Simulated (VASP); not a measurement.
Method: PBE GGA, VASP's PBE PAW potentials (set 64) (plane waves; VASP).

VASP input:

### KPOINTS
```
Automatic mesh
0
Gamma
9 9 9
0 0 0
```

**POSCAR**
```
Yb
1
    0.0000000000     2.7117250587     2.7117250587
    2.7117250587     0.0000000000     2.7117250587
    2.7117250587     2.7117250587     0.0000000000
Yb
1
Direct
  0.0000000000   0.0000000000   0.0000000000
```

**INCAR**
```
! general
SYSTEM  = Yb
PREC    = Accurate
ENCUT   = 520
LREAL   = .FALSE.   ! projection in real space or not
LASPH   = .TRUE.   ! aspherical one-centre terms

! electronic loop
EDIFF   = 1E-7   ! SCF stop (eV)
NELM    = 100   ! most electronic steps
ALGO    = Normal
LMAXMIX = 6   ! l cut-off of mixed one-centre charges

! smearing
ISMEAR  = -5   ! tetrahedra, Bloechl

! functional
GGA     = PE

! ions
ISIF    = 2   ! forces and stress, cell fixed

! output
LWAVE   = .FALSE.
LCHARG  = .TRUE.
LORBIT  = 11   ! lm-projected
NEDOS   = 601   ! DOS grid
```

POTCAR, in this order: Yb_2 (PBE.64 set). Program: vasp_std.

What VASP printed:

### OSZICAR
```
       N       E                     dE             d eps       ncg     rms          rms(c)
DAV:   1     0.269946276440E+01    0.26995E+01   -0.44596E+03   592   0.869E+02
DAV:   2    -0.142445764658E+01   -0.41239E+01   -0.41259E+01   672   0.495E+01
DAV:   3    -0.145076979073E+01   -0.26312E-01   -0.26312E-01   840   0.466E+00
DAV:   4    -0.145080806371E+01   -0.38273E-04   -0.38273E-04   736   0.145E-01
DAV:   5    -0.145080810090E+01   -0.37194E-07   -0.37194E-07   784   0.499E-03    0.773E+00
DAV:   6    -0.145940936270E+01   -0.86013E-02   -0.11075E-03   704   0.310E-01    0.463E+00
DAV:   7    -0.146440599612E+01   -0.49966E-02   -0.23824E-03   672   0.482E-01    0.498E-02
DAV:   8    -0.146441722329E+01   -0.11227E-04   -0.51715E-05   656   0.711E-02    0.139E-02
DAV:   9    -0.146441976136E+01   -0.25381E-05   -0.64147E-06   768   0.256E-02    0.325E-03
DAV:  10    -0.146441889828E+01    0.86307E-06   -0.20754E-06   624   0.115E-02    0.290E-03
DAV:  11    -0.146441896092E+01   -0.62641E-07   -0.76496E-08   488   0.247E-03
   1 F= -.14644190E+01 E0= -.14644190E+01  d E =0.000000E+00
```

OUTCAR:
```
------------------------ aborting loop because EDIFF is reached ----------------------------------------
  FORCE on cell =-STRESS in cart. coord.  units (eV):
  Direction    XX          YY          ZZ          XY          YZ          ZX
  --------------------------------------------------------------------------------------
  Total        0.0185020      0.0185020      0.0185020      0.0000000      0.0000000     -0.0000000
  in kB        0.7432975      0.7432975      0.7432975      0.0000000      0.0000000     -0.0000000
  external PRESSURE =       0.7432975 kB  Pullay stress =       0.0000000 kB
  volume of cell :       39.88
      direct lattice vectors                 reciprocal lattice vectors
     0.000000000  2.711725059  2.711725059    -0.184384475  0.184384475  0.184384475
     2.711725059  0.000000000  2.711725059     0.184384475 -0.184384475  0.184384475
     2.711725059  2.711725059  0.000000000     0.184384475  0.184384475 -0.184384475
 POSITION                                       TOTAL-FORCE (eV/Angst)
 -----------------------------------------------------------------------------------
      0.00000      0.00000      0.00000         0.000000      0.000000     -0.000000
 -----------------------------------------------------------------------------------
    total drift:                               -0.000000     -0.000000     -0.000000
  FREE ENERGIE OF THE ION-ELECTRON SYSTEM (eV)
  ---------------------------------------------------
  free  energy   TOTEN  =        -1.4644189609 eV

  energy  without entropy=       -1.4644189609  energy(sigma->0) =       -1.46441896

 total charge

# of ion       s       p       d       tot
------------------------------------------
    1        0.480   6.252   0.291   7.022
```
(Selected blocks of OUTCAR.)

The 4f electrons are frozen in the core of the lanthanide potential, so the 4f levels are missing. Yb is divalent here, with a full 4f shell that carries no moment.

The compound is Yb in the fcc structure. It was relaxed first.
